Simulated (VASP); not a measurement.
Given:

```xyz
8
Lattice="-2.7209 2.7209 5.3621 2.7209 -2.7209 5.3621 2.7209 2.7209 -5.3621" Properties=species:S:1:pos:R:3 pbc="T T T"
Cd     0.0000     2.7209     2.6811
Cd     0.0000     0.0000     0.0000
Si     2.7209     0.0000     2.6811
Si     0.0000     0.0000     5.3621
P      1.3605     1.4007    -1.3405
P      1.3605     1.3202     4.0216
P      4.0411     1.3605     1.3405
P     -1.3202     1.3605     6.7027
```

Calculation: PBE GGA, VASP's PBE PAW potentials (set 64) (plane waves; VASP). Numerical set-up: 300 eV cut-off, 6×6×6 Γ-centred mesh, Gaussian smearing of 0.27 eV, potentials Cd Si P.

At this cut-off the stress carries a Pulay error, which pulls relaxed volumes low.

**Question.** Give the stress tensor in GPa (positive for a compressed cell).

**Answer.** 
```
9.44  0.00  0.00
0.00  9.44  0.00
0.00  0.00  8.30
```
The pressure is its mean diagonal, 9.06 GPa.

The structure was generated: CdSiP2 was put into an ordered model structure, which need not be its known phase. The cell was not relaxed at this level.
